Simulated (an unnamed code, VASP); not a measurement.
# Cross-check of HfO2 between VASP and the unnamed code, part 2 of 2

Wanted: the spread between two codes on one cell, functional and k mesh. Of the first pair: The structure shown is the start of the unnamed-code relaxation below; VASP solves that cell, so the two are compared at the walk's first step.

VASP 6.6.1 and the unnamed code.

So far. Step 3 (VASP: single point, PBE, start cell, pair 1): The run ends at a pressure of -5.97 GPa, with forces up to 2.5 eV/Å.

**6. VASP: single point, PBE, relaxed cell, pair 2**

Level of this step: PBE; plane waves and PAW (Hf_pv, O) (VASP).

The same cell, functional, mesh and smearing now go to VASP, with its own data sets.

Contents of INCAR:

```
SYSTEM = HfO2
PREC = Accurate
ENCUT = 600
EDIFF = 1E-06
NELM = 120
ISMEAR = -1
SIGMA = 0.05
LREAL = Auto
ALGO = Normal
GGA = PE
NBANDS = 144
LASPH = .TRUE.
LORBIT = 11
LWAVE = .FALSE.
LCHARG = .FALSE.
ISIF = 2
GGA_COMPAT = .FALSE.
EFERMI = MIDGAP
KPAR = 4
```

Contents of POSCAR:

```
HfO2
1.0
    7.7328533378     -0.0288104609     -0.0806821268
   -0.0288104609      7.4125667843      0.1673481472
   -0.0806821268      0.1673481472      7.8047944964
Hf O
11 22
Direct
    0.9864913842      0.7954051828      0.2009871988
    0.6937168071      0.1422710950      0.9326318802
    0.3430090668      0.1486830791      0.2968408251
    0.6688949320      0.9378727701      0.5657163922
    0.3594318122      0.5449401789      0.4532108717
    0.6925044019      0.6379420788      0.9700860285
    0.3013215497      0.4775127799      0.9480291907
    0.0864639703      0.2019987804      0.6458907690
    0.3068110985      0.9451101872      0.9243768870
    0.0160922622      0.6922168084      0.6261912658
    0.8473354055      0.3149975264      0.3232120128
    0.5173855787      0.9929908312      0.7676009810
    0.4795237555      0.0907555622      0.0827854075
    0.1482898532      0.9294896380      0.7030785613
    0.7907094207      0.8907628838      0.0439502718
    0.7791850687      0.7164820004      0.7357343598
    0.2094969027      0.2292902851      0.8787604903
    0.1904340016      0.9639646238      0.1611124535
    0.5026573701      0.7681972840      0.4512388843
    0.8051284534      0.5691773264      0.2077254006
    0.3438041788      0.4083214343      0.2134301406
    0.4494065324      0.7136830935      0.9948901791
    0.9369876500      0.4287446564      0.5669952226
    0.8664607955      0.2562860985      0.0813022586
    0.1017167961      0.6597479210      0.9876947243
    0.0657567305      0.1745692646      0.3786807027
    0.8373229506      0.1125022620      0.7131398821
    0.6361346048      0.1603928555      0.3903429043
    0.5684502673      0.4034988011      0.9013992477
    0.2579286097      0.5661918404      0.6934897736
    0.1410132867      0.6541438983      0.3840344291
    0.8862504298      0.8503591972      0.4403891049
    0.3394540727      0.2704837754      0.5312982987
```

Contents of KPOINTS:

```
Automatic mesh
0
Gamma
2 2 2
0 0 0
```

Potentials, in the order of the species: Hf_pv and O (PBE family, release 64).

Launch:

```
$ mpirun -np 4 vasp_std
```

Log:

```text
[... set-up lines as in an earlier step ...]
 entering main loop
       N       E                     dE             d eps       ncg     rms          rms(c)
DAV:   1     0.185508165263E+04    0.18551E+04   -0.14671E+05  2320   0.184E+03
DAV:   2    -0.241517780797E+03   -0.20966E+04   -0.20279E+04  2880   0.462E+02
DAV:   3    -0.389208105372E+03   -0.14769E+03   -0.14688E+03  2560   0.109E+02
DAV:   4    -0.392716837170E+03   -0.35087E+01   -0.34954E+01  2760   0.174E+01
[...]
DAV:  16    -0.329622770610E+03   -0.54023E-05   -0.98799E-06  2312   0.939E-03    0.589E-03
DAV:  17    -0.329622772464E+03   -0.18539E-05   -0.20524E-06  1992   0.450E-03    0.400E-03
DAV:  18    -0.329622772824E+03   -0.35996E-06   -0.89317E-07  1600   0.277E-03
   1 F= -.32962277E+03 E0= -.32962277E+03  d E =-.293872E-16
```

Parts of OUTCAR (step 6):

```text
  Total       -7.0623701     -7.4797969     -7.0601057     -0.2849604     -0.0696389     -0.4393254
  in kB      -25.3077699    -26.8036051    -25.2996555     -1.0211461     -0.2495487     -1.5743079
  external PRESSURE =     -25.8036768 kB  Pullay stress =       0.0000000 kB

 POSITION                                       TOTAL-FORCE (eV/Angst)
 -----------------------------------------------------------------------------------
      7.58926      5.90121      1.62218         0.013526     -0.056515      0.057997
      5.28506      1.19068      7.24684        -0.060179     -0.044002      0.029447
      2.62421      1.14192      2.31399        -0.028729      0.103847     -0.077157
      5.09980      7.02744      4.51828         0.055157     -0.046842      0.034507
      2.72717      4.10489      3.59941        -0.142502     -0.011497      0.044469
      5.25839      4.87118      7.62221        -0.084261      0.045223     -0.013402
      2.23983      3.68957      7.45477         0.061683      0.071100     -0.029314
      0.61068      1.60293      5.06787        -0.005695     -0.036435     -0.066040
      2.27072      7.15155      7.34798         0.095472      0.049268      0.064139
      0.05397      5.23543      5.00184         0.006900     -0.021192     -0.107413
      6.51717      2.36462      2.50695         0.082394     -0.023404     -0.044343
      3.91033      7.47416      6.11540         0.066907      0.019265      0.034490
      3.69879      0.67277      0.62262        -0.051910     -0.012785     -0.029266
      1.06320      7.00329      5.63097        -0.009867      0.036999      0.059960
[...]
-----------------------------------------------------------------------------------
    total drift:                               -0.002312     -0.006039      0.002324

  FREE ENERGIE OF THE ION-ELECTRON SYSTEM (eV)
  ---------------------------------------------------
  free  energy   TOTEN  =      -329.6227728236 eV

  energy  without entropy=     -329.6227728236  energy(sigma->0) =     -329.62277282

[... 1 part as in an earlier step ...]

[... 2 further parts left out ...]
[key lines of the parts left out:]
E-fermi :   3.6492
```

The run ends at a pressure of -2.58 GPa, with forces up to 0.16 eV/Å.

**7. Comparison**

What differs besides the data sets and the points named for the pairs above, as far as they apply: the data sets hold 418 valence electrons in the unnamed code (on its PAW soft_1 files) and 242 in VASP; the cutoff is 420 eV in the unnamed code and 600 eV in VASP (PREC = Accurate, projectors in real space); the unnamed code's pressure holds a Pulay correction, VASP's none. Total energies have different zeros and are not compared.

Compared:

```csv
quantity,unnamed code,VASP,difference
pressure (GPa),0.04,-2.58,+2.62
gap on the k mesh (eV),3.763,3.742,+0.021
```

Forces on 7 of the 33 atoms, those with the largest forces and the largest differences (eV/Å; atoms numbered as in POSCAR):

```csv
atom,"unnamed code x, y, z","VASP x, y, z"
Hf3,"-0.006, 0.022, 0.004","-0.029, 0.104, -0.077"
Hf5,"-0.004, -0.009, 0.017","-0.143, -0.011, 0.044"
Hf9,"-0.012, -0.018, 0.006","0.095, 0.049, 0.064"
O22,"0.003, -0.007, -0.009","-0.022, -0.057, -0.092"
O24,"0.015, 0.002, -0.010","-0.125, -0.029, 0.036"
O26,"-0.004, 0.002, 0.005","-0.039, 0.078, 0.102"
O33,"0.000, -0.016, -0.008","-0.088, 0.022, -0.133"
```

The forces differ by 51 meV/Å r.m.s., where the r.m.s. force is 0.013 eV/Å in the unnamed code and 0.054 eV/Å in VASP: the atoms lie near their places of rest in the unnamed code, so a percentage would say little (all taken over all components). A gap on the mesh is an upper bound, since the band edges may lie between its points; neither run holds spin-orbit coupling, which can move the band edges of a compound of Hf.

**8. Summary of results**

```yaml
r_m_s_force_difference_single_point_pbe_start_cell_pair_1: 7.7 % of the r.m.s. force
r_m_s_force_difference_single_point_pbe_relaxed_cell_pair_2: 51 meV/Å
difference_in_pressure_single_point_pbe_relaxed_cell_pair_2: 2.6 GPa
```

**Reading.** The r.m.s. force difference is 51 meV/Å (single point, PBE, relaxed cell, pair 2), beyond the 12 meV/Å picked in this series as the mark of a large difference. The data sets hold unlike numbers of valence electrons (418 in the unnamed code and 242 in VASP), so part of the differences may come from the potentials. What causes the difference of the single point, PBE, start cell, pair 1 pair stays open here. By the marks of this series, far apart in the single point, PBE, relaxed cell, pair 2 pair: the r.m.s. force difference, 51 meV/Å and the difference in pressure, 2.6 GPa. What causes the difference of the single point, PBE, relaxed cell, pair 2 pair stays open here. Such differences can come from data sets, numerical settings and the points named under the comparisons, not from the functional's error against experiment.

[Lines on the potential files, build, host, timing and source positions are cut from VASP's logs without a mark.]

[Logs are printed without paths, hosts, clocks, repeated set-up lines and the standing remarks that a program may print on its own settings, such as how far it seeks lower states.]

[Hosts, paths, dates, database ids (printed as entryN), source tags and the programs' standing remarks are cut or masked in the printed files.]

[VASP runs that did not converge can be left out without a line of their own.]
